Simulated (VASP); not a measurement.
Level of theory: PBE GGA, VASP's PBE PAW potentials (set 64) (plane waves; VASP).

The input files of a VASP run:

File POSCAR:
```
Cr2B
1
    3.7476860000     0.0000000000     0.0000000000
   -1.8738430000     3.2455920000     0.0000000000
    0.0000000000     0.0000000000     4.5919450000
B Cr
2 4
Direct
  0.3310130000   0.6742150000   0.2483020000
  0.6746550000   0.3353480000   0.7573620000
  0.0020100000   0.0113350000  -0.0003950000
  0.0186800000   0.0026750000   0.5073740000
  0.3266860000   0.6657430000   0.7438740000
  0.6469560000   0.3106830000   0.2434830000
```

KPOINTS:
```
Automatic mesh
0
Gamma
4 4 3
0 0 0
```

INCAR:
```
# general
SYSTEM   =  Cr2B
PREC     =  Accurate
ENCUT    =  400
LREAL    =  .FALSE.
LASPH    =  .TRUE.

# electronic loop
EDIFF    =  1E-6
NELM     =  100
ALGO     =  Normal
LMAXMIX  =  4

# smearing
ISMEAR   =  0
SIGMA    =  0.05

# functional
GGA      =  PE

# spin
ISPIN    =  2
MAGMOM   =  0.0 0.0 3.0 3.0 3.0 3.0

# ions
ISIF     =  2

# output
LWAVE    =  .FALSE.
LCHARG   =  .FALSE.
LORBIT   =  11
```

POTCAR, in this order: B Cr_pv (PBE.64 set). Program: vasp_std.

Output

File OUTCAR:
```
 ion  position               nearest neighbor table
   1  0.331  0.674  0.248-   6 2.07   6 2.21   6 2.22   5 2.28   5 2.32   4 2.40   3 2.44   3 2.45
                             3 2.46   4 2.48   4 2.53
   2  0.675  0.335  0.757-   5 2.12   5 2.17   5 2.20   6 2.23   6 2.36   3 2.39   4 2.42   3 2.45
                             4 2.45   3 2.46   4 2.48
   3  0.002  0.011  1.000-   4 2.26   4 2.33   6 2.38   2 2.39   6 2.40   5 2.43   1 2.44   1 2.45
                             2 2.45   1 2.46   2 2.46   5 2.47   5 2.49   6 2.53
   4  0.019  0.003  0.507-   3 2.26   3 2.33   5 2.36   6 2.37   1 2.40   5 2.41   2 2.42   2 2.45
                             2 2.48   1 2.48   5 2.49   6 2.52   1 2.53   6 2.55
   5  0.327  0.666  0.744-   2 2.12   2 2.17   2 2.20   1 2.28   1 2.32   4 2.36   4 2.41   3 2.43
                             3 2.47   3 2.49   4 2.49   6 3.11   6 3.11   6 3.17
   6  0.647  0.311  0.243-   1 2.07   1 2.21   1 2.22   2 2.23   2 2.36   4 2.37   3 2.38   3 2.40
                             4 2.52   3 2.53   4 2.55   5 3.11   5 3.11   5 3.17
  LATTYP: Found a hexagonal cell.
 ALAT       =     3.7476860000
 C/A-ratio  =     1.2252747429
 Subroutine PRICEL returns:
 Original cell was already a primitive cell.
 Subroutine GETGRP returns: Found  1 space group operations
The static configuration has the point symmetry C_1 .
The dynamic configuration has the point symmetry C_1 .
The overall configuration has the point symmetry C_1 .
 Subroutine INISYM returns: Found  1 space group operations
 Subroutine IBZKPT returns following result:
 Found     26 irreducible k-points:
...
```

File OSZICAR:
```
       N       E                     dE             d eps       ncg     rms          rms(c)
DAV:   1     0.591349765545E+03    0.59135E+03   -0.25334E+04  3976   0.145E+03
DAV:   2    -0.188859746149E+02   -0.61024E+03   -0.58575E+03  3988   0.475E+02
DAV:   3    -0.555626886771E+02   -0.36677E+02   -0.35031E+02  4514   0.128E+02
DAV:   4    -0.566035663317E+02   -0.10409E+01   -0.10266E+01  4732   0.201E+01
DAV:   5    -0.566384075990E+02   -0.34841E-01   -0.34828E-01  5222   0.335E+00    0.407E+01
DAV:   6    -0.516304199602E+02    0.50080E+01   -0.79998E+01  4970   0.627E+01    0.122E+01
DAV:   7    -0.525626060842E+02   -0.93219E+00   -0.14700E+01  4936   0.392E+01    0.143E+01
DAV:   8    -0.513357685328E+02    0.12268E+01   -0.58727E+00  5040   0.237E+01    0.540E+00
DAV:   9    -0.514164073706E+02   -0.80639E-01   -0.11180E+00  5104   0.102E+01    0.498E+00
DAV:  10    -0.512992408401E+02    0.11717E+00   -0.84542E-01  5260   0.862E+00    0.267E+00
DAV:  11    -0.512627925649E+02    0.36448E-01   -0.15685E-01  4638   0.401E+00    0.799E-01
DAV:  12    -0.512637036220E+02   -0.91106E-03   -0.11747E-02  4656   0.101E+00    0.360E-01
DAV:  13    -0.512649601740E+02   -0.12566E-02   -0.89285E-03  4974   0.123E+00    0.474E-01
DAV:  14    -0.512636062907E+02    0.13539E-02   -0.57387E-03  4932   0.962E-01    0.108E-01
DAV:  15    -0.512636417425E+02   -0.35452E-04   -0.33467E-04  4722   0.160E-01    0.655E-02
DAV:  16    -0.512636713495E+02   -0.29607E-04   -0.77517E-05  5460   0.608E-02    0.493E-02
DAV:  17    -0.512636834129E+02   -0.12063E-04   -0.76379E-06  4612   0.203E-02    0.476E-02
DAV:  18    -0.512637408530E+02   -0.57440E-04   -0.79461E-05  4992   0.750E-02    0.577E-02
DAV:  19    -0.512636863591E+02    0.54494E-04   -0.67174E-05  5032   0.844E-02    0.519E-02
DAV:  20    -0.512635289506E+02    0.15741E-03   -0.85700E-04  5272   0.269E-01    0.405E-02
DAV:  21    -0.512634446158E+02    0.84335E-04   -0.48163E-04  5152   0.175E-01    0.421E-02
DAV:  22    -0.512634717687E+02   -0.27153E-04   -0.59976E-05  4436   0.826E-02    0.439E-02
DAV:  23    -0.512634502175E+02    0.21551E-04   -0.19436E-05  4946   0.476E-02    0.546E-02
DAV:  24    -0.512635611399E+02   -0.11092E-03   -0.75095E-04  5244   0.276E-01    0.358E-02
DAV:  25    -0.512636970110E+02   -0.13587E-03   -0.83230E-04  5240   0.249E-01    0.542E-02
DAV:  26    -0.512636116792E+02    0.85332E-04   -0.32939E-04  5068   0.194E-01    0.446E-02
DAV:  27    -0.512634081041E+02    0.20358E-03   -0.18649E-03  5320   0.398E-01    0.456E-02
DAV:  28    -0.512630034956E+02    0.40461E-03   -0.26651E-03  5280   0.450E-01    0.103E-01
DAV:  29    -0.512630778138E+02   -0.74318E-04   -0.19840E-04  4098   0.132E-01    0.993E-02
DAV:  30    -0.512631288863E+02   -0.51072E-04   -0.25808E-05  5224   0.426E-02    0.892E-02
DAV:  31    -0.512630483799E+02    0.80506E-04   -0.56164E-05  5194   0.772E-02    0.103E-01
DAV:  32    -0.512630535136E+02   -0.51336E-05   -0.26664E-06  3400   0.143E-02    0.998E-02
DAV:  33    -0.512632961947E+02   -0.24268E-03   -0.71700E-04  5256   0.261E-01    0.593E-02
DAV:  34    -0.512633616389E+02   -0.65444E-04   -0.15243E-04  5012   0.970E-02    0.683E-02
DAV:  35    -0.512634337328E+02   -0.72094E-04   -0.21604E-04  5170   0.129E-01    0.756E-02
DAV:  36    -0.512634741562E+02   -0.40423E-04   -0.10574E-04  5168   0.754E-02    0.786E-02
DAV:  37    -0.512635155224E+02   -0.41366E-04   -0.97021E-05  4914   0.768E-02    0.748E-02
DAV:  38    -0.512635730742E+02   -0.57552E-04   -0.19011E-04  5114   0.111E-01    0.726E-02
DAV:  39    -0.512636008627E+02   -0.27788E-04   -0.52190E-05  4954   0.468E-02    0.774E-02
DAV:  40    -0.512636076486E+02   -0.67859E-05   -0.38621E-06  3754   0.119E-02    0.793E-02
DAV:  41    -0.512636109028E+02   -0.32541E-05   -0.61240E-07  2240   0.673E-03    0.802E-02
DAV:  42    -0.512636164620E+02   -0.55592E-05   -0.13581E-06  2622   0.860E-03    0.799E-02
DAV:  43    -0.512635861123E+02    0.30350E-04   -0.39720E-05  4936   0.624E-02    0.775E-02
DAV:  44    -0.512635580192E+02    0.28093E-04   -0.45059E-05  4952   0.579E-02    0.748E-02
DAV:  45    -0.512633591443E+02    0.19887E-03   -0.16943E-03  5480   0.381E-01    0.739E-02
DAV:  46    -0.512633447940E+02    0.14350E-04   -0.14313E-04  4236   0.786E-02    0.663E-02
DAV:  47    -0.512632488195E+02    0.95975E-04   -0.18289E-04  5176   0.116E-01    0.815E-02
DAV:  48    -0.512632267632E+02    0.22056E-04   -0.24767E-05  4476   0.324E-02    0.821E-02
DAV:  49    -0.512632419794E+02   -0.15216E-04   -0.49582E-06  4050   0.230E-02    0.787E-02
DAV:  50    -0.512633227591E+02   -0.80780E-04   -0.12580E-04  5050   0.996E-02    0.630E-02
DAV:  51    -0.512634244182E+02   -0.10166E-03   -0.35607E-04  5256   0.161E-01    0.452E-02
DAV:  52    -0.512634787189E+02   -0.54301E-04   -0.16645E-04  5026   0.969E-02    0.412E-02
DAV:  53    -0.512635094083E+02   -0.30689E-04   -0.58553E-05  5110   0.521E-02    0.399E-02
DAV:  54    -0.512635268084E+02   -0.17400E-04   -0.19071E-05  4840   0.276E-02    0.374E-02
DAV:  55    -0.512635302608E+02   -0.34524E-05   -0.26250E-06  3180   0.106E-02    0.362E-02
DAV:  56    -0.512635612635E+02   -0.31003E-04   -0.55295E-05  5040   0.674E-02    0.374E-02
DAV:  57    -0.512635185083E+02    0.42755E-04   -0.99221E-05  5040   0.989E-02    0.370E-02
DAV:  58    -0.512635680385E+02   -0.49530E-04   -0.13127E-04  5032   0.109E-01    0.412E-02
DAV:  59    -0.512636131760E+02   -0.45137E-04   -0.11515E-04  5032   0.897E-02    0.477E-02
DAV:  60    -0.512636054655E+02    0.77105E-05   -0.10626E-05  4212   0.343E-02    0.455E-02
DAV:  61    -0.512635949236E+02    0.10542E-04   -0.57089E-06  4288   0.195E-02    0.435E-02
DAV:  62    -0.512636173609E+02   -0.22437E-04   -0.21190E-05  4812   0.454E-02    0.452E-02
DAV:  63    -0.512636218803E+02   -0.45194E-05   -0.20120E-06  2822   0.102E-02    0.454E-02
DAV:  64    -0.512636220697E+02   -0.18946E-06   -0.20515E-07  2072   0.375E-03
   1 F= -.51263622E+02 E0= -.51259113E+02  d E =-.901731E-02  mag=     1.7817
```

File OUTCAR:
```
------------------------ aborting loop because EDIFF is reached ----------------------------------------
  FORCE on cell =-STRESS in cart. coord.  units (eV):
  Direction    XX          YY          ZZ          XY          YZ          ZX
  --------------------------------------------------------------------------------------
  Total        4.7246002      4.1526839      0.4628461      0.4302893      0.0314040      0.0597245
  in kB      135.5257583    119.1202682     13.2767993     12.3429035      0.9008281      1.7132056
  external PRESSURE =      89.3076086 kB  Pullay stress =       0.0000000 kB
  volume of cell :       55.85
      direct lattice vectors                 reciprocal lattice vectors
     3.747686000  0.000000000  0.000000000     0.266831319  0.154055100  0.000000000
    -1.873843000  3.245592000  0.000000000     0.000000000  0.308110200  0.000000000
     0.000000000  0.000000000  4.591945000     0.000000000  0.000000000  0.217772643
 POSITION                                       TOTAL-FORCE (eV/Angst)
 -----------------------------------------------------------------------------------
     -0.02284      2.18823      1.14019         0.103540     -0.718949      0.027114
      1.90001      1.08840      3.47776        -0.384665     -0.053547     -0.362657
     -0.01371      0.03679      4.59013        -0.019164     -0.630050      0.389231
      0.06499      0.00868      2.32983        -0.955752     -0.263777     -0.446075
     -0.02318      2.16073      3.41583         0.733771      0.455186      0.073361
      1.84242      1.00835      1.11806         0.522269      1.211136      0.319026
 -----------------------------------------------------------------------------------
    total drift:                               -0.000279      0.000248     -0.000369
  FREE ENERGIE OF THE ION-ELECTRON SYSTEM (eV)
  ---------------------------------------------------
  free  energy   TOTEN  =       -51.2636220697 eV

  energy  without entropy=      -51.2546047562  energy(sigma->0) =      -51.25911341

 total charge

# of ion       s       p       d       tot
------------------------------------------
    1        0.686   1.123   0.000   1.809
    2        0.687   1.127   0.000   1.813
    3        0.419   6.431   4.399  11.248
    4        0.419   6.426   4.395  11.241
    5        0.391   6.436   4.408  11.234
    6        0.390   6.431   4.406  11.227
--------------------------------------------------
tot          2.992  27.973  17.608  48.572

 magnetization (x)

# of ion       s       p       d       tot
------------------------------------------
    1       -0.007  -0.013   0.000  -0.020
    2       -0.007  -0.008   0.000  -0.014
    3       -0.005   0.009  -0.081  -0.077
    4       -0.005   0.009  -0.108  -0.104
    5        0.012   0.015   0.962   0.989
    6        0.013   0.015   0.917   0.945
--------------------------------------------------
tot          0.002   0.028   1.689   1.719
```
(Selected blocks of OUTCAR.)

At this cut-off the stress carries a Pulay error, which pulls relaxed volumes low. The moments were started parallel, and other spin orders were not tried in this run.

The structure was generated: Cr2B was put into an ordered model structure (P6_3/mmc), which need not be its known phase. The cell was not relaxed at this level, atoms are displaced from their ideal sites. The k-mesh is coarse (spacing up to 0.48 per Å, 2π included), so the numbers may not be converged in it.
